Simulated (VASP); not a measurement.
# Mg2SO (P4/mmm) in VASP: single point with PBE

Aim: the single point of Mg2SO with PBE.

All numbers are computed with VASP 6.6.1; they aren't measurements. Logs are shortened: lines on timing, memory, paths and dates and some standing lists are left out, and cuts for length are marked.

## (1) The cell of the first run

It takes space group P4/mmm (No. 123, tetragonal). The conventional cell has a = 3.408 Å, b = 3.408 Å, c = 4.761 Å, α = 90.00°, β = 90.00°, γ = 90.00°. O (site symmetry 4/mmm) has 6 Mg at 2.38 to 2.41 Å within 3.1 Å. Mg (site symmetry 4/mmm) has 2 O at 2.38 Å and 4 S at 2.41 Å within 3.1 Å. Within 3.1 Å of Mg (site symmetry 4/mmm) lie 2 S at 2.38 Å and 4 O at 2.41 Å. S (site symmetry 4/mmm) has 6 Mg at 2.38 to 2.41 Å within 3.1 Å.

## (2) Single point, PBE

Contents of INCAR:

```
PREC     = Accurate       # precision mode
ENCUT    = 600            # plane-wave cutoff, eV
EDIFF    = 1E-6           # SCF threshold, eV
ISMEAR   = 0              # smearing method
SIGMA    = 0.01           # smearing width, eV
LREAL    = F              # projectors in reciprocal space
LASPH    = T              # aspherical terms in the spheres
NELM     = 120            # most SCF steps
ALGO     = Normal         # electronic algorithm
ISIF     = 2              # what is computed and relaxed
LWAVE    = F              # write WAVECAR
LCHARG   = F              # write CHGCAR
GGA      = PE             # functional
NBANDS   = 16             # bands
GGA_COMPAT= F
```

Contents of KPOINTS:

```
regular mesh
0
Gamma
  4 4 4
```

Contents of POSCAR:

```
Mg2SO
1.0
    3.4083939427      0.0000000000      0.0000000000
    0.0000000000      3.4083939427      0.0000000000
    0.0000000000      0.0000000000      4.7611186765
O Mg S
1 2 1
Direct
    0.0000000000      0.0000000000      0.0000000000
    0.0000000000      0.0000000000      0.5000000000
    0.5000000000      0.5000000000      0.0000000000
    0.5000000000      0.5000000000      0.5000000000
```

Potentials or basis: VASP PAW PBE potentials, release 64 (O, Mg, S).

Run with:

```console
cat potpaw_PBE.64/O/POTCAR potpaw_PBE.64/Mg/POTCAR potpaw_PBE.64/S/POTCAR > POTCAR
mpirun -np 1 vasp_std > vasp.out
```

OUTCAR:

```text
PREC = Accurate
   ENCUT = 600
   EDIFF = 1E-6
   ISMEAR = 0
   LREAL = F
   LASPH = T
   NELM = 120
   ISIF = 2
   GGA = PE

 ion  position               nearest neighbor table
   1  0.000  0.000  0.000-   2 2.38   2 2.38   3 2.41   3 2.41   3 2.41   3 2.41
   2  0.000  0.000  0.500-   1 2.38   1 2.38   4 2.41   4 2.41   4 2.41   4 2.41   3 3.39   3 3.39
                             3 3.39   3 3.39   3 3.39   3 3.39   3 3.39   3 3.39
   3  0.500  0.500  0.000-   4 2.38   4 2.38   1 2.41   1 2.41   1 2.41   1 2.41   2 3.39   2 3.39
                             2 3.39   2 3.39   2 3.39   2 3.39   2 3.39   2 3.39
   4  0.500  0.500  0.500-   3 2.38   3 2.38   2 2.41   2 2.41   2 2.41   2 2.41

  LATTYP: Found a simple tetragonal cell.
 ALAT       =     3.4083939427
 C/A-ratio  =     1.3968803949

  Lattice vectors:

 A1 = (   3.4083939427,   0.0000000000,   0.0000000000)
 A2 = (   0.0000000000,   3.4083939427,   0.0000000000)
 A3 = (   0.0000000000,   0.0000000000,   4.7611186765)

Analysis of symmetry for initial positions (statically):
=====================================================================
 Subroutine PRICEL returns:
 Original cell was already a primitive cell.

 Routine SETGRP: Setting up the symmetry group for a
 simple tetragonal supercell.

 Subroutine GETGRP returns: Found 16 space group operations
 (whereof 16 operations were pure point group operations)
 out of a pool of 16 trial point group operations.

The static configuration has the point symmetry D_4h.

Analysis of symmetry for dynamics (positions and initial velocities):
=====================================================================
 Subroutine PRICEL returns:
 Original cell was already a primitive cell.

 Routine SETGRP: Setting up the symmetry group for a
 simple tetragonal supercell.

 Subroutine GETGRP returns: Found 16 space group operations
 (whereof 16 operations were pure point group operations)
 out of a pool of 16 trial point group operations.

The dynamic configuration has the point symmetry D_4h.

 Subroutine INISYM returns: Found 16 space group operations
 (whereof 16 operations are pure point group operations),
 and found     1 'primitive' translations

----------------------------------------------------------------------------------------

                                     Primitive cell

  volume of cell :      55.3106

  direct lattice vectors                    reciprocal lattice vectors
     3.408393943  0.000000000  0.000000000     0.293393316  0.000000000  0.000000000
     0.000000000  3.408393943  0.000000000     0.000000000  0.293393316  0.000000000
     0.000000000  0.000000000  4.761118676     0.000000000  0.000000000  0.210034672

  length of vectors
     3.408393943  3.408393943  4.761118676     0.293393316  0.293393316  0.210034672

  position of ions in fractional coordinates (direct lattice)
     0.000000000  0.000000000  0.000000000
     0.000000000  0.000000000  0.500000000
     0.500000000  0.500000000  0.000000000
     0.500000000  0.500000000  0.500000000

  ion indices of the primitive-cell ions
   primitive index   ion index
                 1           1
                 2           2
                 3           3
                 4           4

----------------------------------------------------------------------------------------

 KPOINTS: regular mesh

Automatic generation of k-mesh.
 Grid dimensions read from file:
 generate k-points for:    4    4    4

 Generating k-lattice:

  Cartesian coordinates                     Fractional coordinates (reciprocal lattice)
     0.073348329  0.000000000  0.000000000     0.250000000  0.000000000  0.000000000
     0.000000000  0.073348329  0.000000000     0.000000000  0.250000000  0.000000000
     0.000000000  0.000000000  0.052508668     0.000000000  0.000000000  0.250000000

  Length of vectors
     0.073348329  0.073348329  0.052508668

  Shift w.r.t. Gamma in fractional coordinates (k-lattice)
     0.000000000  0.000000000  0.000000000

 Subroutine IBZKPT returns following result:
 ===========================================

 Found     18 irreducible k-points:

 Following reciprocal coordinates:
            Coordinates               Weight
  0.000000  0.000000  0.000000      1.000000
  0.250000  0.000000  0.000000      4.000000
  0.500000  0.000000  0.000000      2.000000
  0.250000  0.250000  0.000000      4.000000
  0.500000  0.250000  0.000000      4.000000
  0.500000  0.500000  0.000000      1.000000
[... 10 lines left out ...]
  0.500000  0.250000  0.500000      4.000000
  0.500000  0.500000  0.500000      1.000000
   k-points           NKPTS =     18   k-points in BZ     NKDIM =     18   number of bands    NBANDS=     16
   number of dos      NEDOS =    301   number of ions     NIONS =      4
   total plane-waves  NPLWV =  31360
   dimension x,y,z NGX =    28 NGY =   28 NGZ =   40
   dimension x,y,z NGXF=    56 NGYF=   56 NGZF=   80
   ions per type =               1   2   1
   NGX,Y,Z   is equivalent  to a cutoff of  13.66, 13.66, 13.97 a.u.
   NGXF,Y,Z  is equivalent  to a cutoff of  27.31, 27.31, 27.93 a.u.
 SYSTEM =  unknown system
   PREC   = accura    normal or accurate (medium, high low for compatibility)
   ISTART =      0    job   : 0-new  1-cont  2-samecut
   ICHARG =      2    charge: 1-file 2-atom 10-const
   ISPIN  =      1    spin polarized calculation?
   LNONCOLLINEAR =      F non collinear calculations
   LSORBIT =      F    spin-orbit coupling
   LASPH  =      T    aspherical Exc in radial PAW
   ENCUT  =  600.0 eV  44.10 Ry    6.64 a.u.   6.81  6.81  9.51*2*pi/ulx,y,z
   NELM   =    120;   NELMIN=  2; NELMDL= -5     # of ELM steps
   EDIFF  = 0.1E-05   stopping-criterion for ELM
   LREAL  =      F    real-space projection
   EDIFFG = 0.1E-04   stopping-criterion for IOM
   NSW    =      0    number of steps for IOM
   IBRION =     -1    ionic relax: 0-MD 1-quasi-New 2-CG
   NFREE  =      0    steps in history (QN), initial steepest desc. (CG)
   ISIF   =      2    stress and relaxation
   ISYM   =      2    0-nonsym 1-usesym 2-fastsym
   POTIM  = 0.5000    time-step for ionic-motion
   TEBEG  =    0.0;   TEEND  =   0.0 temperature during run
   PSTRESS=    0.0 pullay stress
   NELECT =      16.0000    total number of electrons
   NUPDOWN=      -1.0000    fix difference up-down
   EMIN   =  10.00;   EMAX   =-10.00  energy-range for DOS
   EFERMI =   0.00;   METHOD = LEGACY
   ISMEAR =     0;   SIGMA  =   0.01  broadening in eV -4-tet -1-fermi 0-gaus
   EFERMI_NEDOS =   21; number of points for ismear=-14 and -15
   IALGO  =     38    algorithm
   IMIX   =      4    mixing-type and parameters
     AMIX     =   0.40;   BMIX     =  1.00
     AMIX_MAG =   1.60;   BMIX_MAG =  1.00
  volume/ion in A,a.u.               =      13.83        93.31
  Fermi-wavevector in a.u.,A,eV,Ry     =   1.082710  2.046024 15.949565  1.172260
  Thomas-Fermi vector in A             =   2.218758
   LORBIT       =      0    0 simple, 1 ext, 2 COOP (PROOUT), +10 PAW based schemes
   GGA     = PE    functional components
   LHFCALC =     F    Hartree Fock is set to
   AEXX    =    0.0000 exact exchange contribution
   IVDW    =     0    specifies the selected vdW correction
   LEPSILON=     F    determine dielectric tensor
   LRPA    =     F    only Hartree local field effects (RPA)
 non-spin polarized calculation
 Gauss-broadening in eV      SIGMA  =   0.01
  energy-cutoff  :      600.00
  volume of cell :       55.31
 maximum number of plane-waves:      1868
 NGX is ok and might be reduce to    28
   NGX = 13   NGY = 13   NGZ = 19

 number of electron      15.9999997 magnetization

 Free energy of the ion-electron system (eV)
  ---------------------------------------------------
  ext. energy  EPLUGINS =         0.00000000
  ---------------------------------------------------
  free energy    TOTEN  =       -18.94739988 eV

  energy without entropy =      -18.94739988  energy(sigma->0) =      -18.94739988

 E-fermi :   3.5328     XC(G=0): -10.0636

 val. band max:        3.4905201316   @ k =   0.0000   0.0000   0.0000
 cond. band min:       6.6572933347   @ k =   0.0000   0.0000   0.0000
 fundamental gap:      3.1667732031
 Fermi energy:         3.5328145514

 k-point     1 :       0.0000    0.0000    0.0000
  band No.  band energies     occupation
      1     -12.1513      2.00000
      2      -9.1728      2.00000
      3      -0.6951      2.00000
      4       1.9495      2.00000
      5       1.9495      2.00000
      6       3.4390      2.00000
[... 8 lines left out ...]
     15      15.1892      0.00000
     16      15.3972      0.00000

 k-point     2 :       0.2500    0.0000    0.0000
  band No.  band energies     occupation
      1     -11.9983      2.00000
      2      -8.9218      2.00000
      3      -0.1842      2.00000
      4       0.1277      2.00000
      5       1.9839      2.00000
      6       2.2349      2.00000
[... 8 lines left out ...]
     15      14.3214      0.00000
     16      15.3335      0.00000

 k-point     3 :       0.5000    0.0000    0.0000
  band No.  band energies     occupation
      1     -11.8374      2.00000
      2      -8.6241      2.00000
      3      -1.2530      2.00000
      4       0.7943      2.00000
      5       1.0718      2.00000
      6       1.8337      2.00000
[... 8 lines left out ...]
     15      14.9853      0.00000
     16      14.9862      0.00000

 k-point     4 :       0.2500    0.2500    0.0000
  band No.  band energies     occupation
      1     -11.8813      2.00000
      2      -8.6484      2.00000
      3       0.1913      2.00000
      4       0.2885      2.00000
      5       0.4597      2.00000
      6       1.9137      2.00000
[... 8 lines left out ...]
     15      14.7551      0.00000
     16      15.0611      0.00000

 k-point     5 :       0.5000    0.2500    0.0000
  band No.  band energies     occupation
      1     -11.7601      2.00000
      2      -8.3222      2.00000
      3      -1.0518      2.00000
      4       0.2846      2.00000
      5       1.1263      2.00000
      6       2.0682      2.00000
[... 8 lines left out ...]
     15      15.3306      0.00000
     16      16.9209      0.00000

 k-point     6 :       0.5000    0.5000    0.0000
  band No.  band energies     occupation
      1     -11.6802      2.00000
      2      -7.9627      2.00000
      3      -0.9099      2.00000
      4      -0.9099      2.00000
      5       1.5282      2.00000
      6       2.2473      2.00000
[... 8 lines left out ...]
     15      16.2180      0.00000
     16      18.9320      0.00000
[... 153 lines left out ...]
 k-point    15 :       0.5000    0.0000    0.5000
  band No.  band energies     occupation
      1     -11.8085      2.00000
      2      -8.5141      2.00000
      3      -1.7687      2.00000
      4      -0.9502      2.00000
      5       2.8032      2.00000
      6       2.9592      2.00000
[... 8 lines left out ...]
     15      15.1016      0.00000
     16      15.1296      0.00000

 k-point    16 :       0.2500    0.2500    0.5000
  band No.  band energies     occupation
      1     -11.8310      2.00000
      2      -8.6377      2.00000
      3      -0.4018      2.00000
      4      -0.0948      2.00000
      5       0.6444      2.00000
      6       1.9639      2.00000
[... 8 lines left out ...]
     15      12.9363      0.00000
     16      16.3112      0.00000

 k-point    17 :       0.5000    0.2500    0.5000
  band No.  band energies     occupation
      1     -11.7361      2.00000
      2      -8.2243      2.00000
      3      -1.2465      2.00000
      4      -0.3841      2.00000
      5       0.9210      2.00000
      6       1.9966      2.00000
[... 8 lines left out ...]
     15      15.2934      0.00000
     16      15.6004      0.00000

 k-point    18 :       0.5000    0.5000    0.5000
  band No.  band energies     occupation
      1     -11.6612      2.00000
      2      -7.8821      2.00000
      3      -0.4539      2.00000
      4      -0.4539      2.00000
      5       0.9043      2.00000
      6       1.2560      2.00000
[... 8 lines left out ...]
     15      15.2463      0.00000
     16      15.2463      0.00000

------------------------ aborting loop because EDIFF is reached ----------------------------------------

  FORCE on cell =-STRESS in cart. coord.  units (eV):
  Direction    XX          YY          ZZ          XY          YZ          ZX
  --------------------------------------------------------------------------------------
  -------------------------------------------------------------------------------------
  Total        0.7640649      0.7640649      0.6530863      0.0000000      0.0000000     -0.0000000
  in kB       22.1325909     22.1325909     18.9178856      0.0000000      0.0000000     -0.0000000
  external PRESSURE =      21.0610225 kB  Pullay stress =       0.0000000 kB

 VOLUME and BASIS-vectors are now :
 -----------------------------------------------------------------------------
  energy-cutoff  :      600.00
  volume of cell :       55.31
      direct lattice vectors                 reciprocal lattice vectors
     3.408393943  0.000000000  0.000000000     0.293393316  0.000000000  0.000000000
     0.000000000  3.408393943  0.000000000     0.000000000  0.293393316  0.000000000
     0.000000000  0.000000000  4.761118676     0.000000000  0.000000000  0.210034672

 POSITION                                       TOTAL-FORCE (eV/Angst)
 -----------------------------------------------------------------------------------
      0.00000      0.00000      0.00000         0.000000      0.000000      0.000000
      0.00000      0.00000      2.38056         0.000000      0.000000      0.000000
      1.70420      1.70420      0.00000         0.000000      0.000000      0.000000
      1.70420      1.70420      2.38056         0.000000      0.000000      0.000000
 -----------------------------------------------------------------------------------
    total drift:                               -0.000000      0.000000      0.000000

  FREE ENERGIE OF THE ION-ELECTRON SYSTEM (eV)
  ---------------------------------------------------
  free  energy   TOTEN  =       -18.9473998842 eV

  energy  without entropy=      -18.9473998842  energy(sigma->0) =      -18.94739988
```

Run time: 18 s. Hardware: 1 thread of AMD EPYC 7R43 (Zen 3), shared host; peak memory 0.15 GiB.

Results:

```
Free energy            : -18.9474 eV
Pressure               : 2.1 GPa
Band gap on the k mesh : 3.17 eV
```

Stress tensor (GPa, compression positive):
```
2.21 0.00 0.00
0.00 2.21 0.00
0.00 0.00 1.89
```

Caveat: the k points lie up to 0.46 Å⁻¹ apart.
